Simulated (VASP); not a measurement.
An input for VASP 6.6.1 (C):

Contents of INCAR:

```
PREC     = Accurate       # precision mode
ENCUT    = 520            # plane-wave cutoff, eV
EDIFF    = 1E-6           # SCF threshold, eV
ISMEAR   = -1             # smearing method
SIGMA    = 0.08           # smearing width, eV
LREAL    = F              # projectors in reciprocal space
LASPH    = T              # aspherical terms in the spheres
NELM     = 60             # most SCF steps
ALGO     = Normal         # electronic algorithm
ISIF     = 2              # what is computed and relaxed
LWAVE    = F              # write WAVECAR
LCHARG   = F              # write CHGCAR
GGA      = PE             # functional
NBANDS   = 11             # bands
```

Contents of KPOINTS:

```
Automatic mesh
0
Gamma
  25 25 25
```

File POSCAR:

```
C
1.0
   -1.1542374890      1.1542374890      1.6323598465
    1.1542374890     -1.1542374890      1.6323598465
    1.1542374890      1.1542374890     -1.6323598465
C
2
Direct
   -0.3750000000     -0.1250000000     -0.2500000000
    0.3750000000      0.1250000000      0.2500000000
```

Potentials or basis: VASP PAW PBE potentials, release 64 (C).

Run with:

```bash
$ cat potpaw_PBE.64/C/POTCAR > POTCAR
$ mpirun -np 1 vasp_std > vasp.out
```

Problem. How does this run end?

Solution. The run stopped without a result. It printed:

OUTCAR:

```text
PREC = Accurate
   ENCUT = 520
   EDIFF = 1E-6
   ISMEAR = -1
   LREAL = F
   LASPH = T
   NELM = 60
   ISIF = 2
   GGA = PE

[... 95 lines left out ...]
|     E        R     R  R     R  O     O  R     R     ###     ###     ###     |
|     EEEEE    RRRRRR   RRRRRR   O     O  RRRRRR       #       #       #      |
|     E        R   R    R   R    O     O  R   R                               |
|     E        R    R   R    R   O     O  R    R      ###     ###     ###     |
|     EEEEEEE  R     R  R     R  OOOOOOO  R     R     ###     ###     ###     |
|                                                                             |
|     IBZKPT: not all point group operations associated with the symmetry     |
|     operators of the crystalline lattice are members of the point group     |
|     of the reciprocal lattice.                                              |
|                                                                             |
|       ---->  I REFUSE TO CONTINUE WITH THIS SICK JOB ... BYE!!! <----       |
|                                                                             |
 -----------------------------------------------------------------------------
```

On the terminal:

```text
POSCAR found type information on POSCAR C
 POSCAR found :  1 types and       2 ions
[... 43 lines left out ...]

1
```

The PBE single point behind this (2 atoms in its input) lasted 0.9 s of wall time on one MPI rank of Intel Xeon 6975P-C (Granite Rapids). The host was shared with other jobs, which can slow a run.
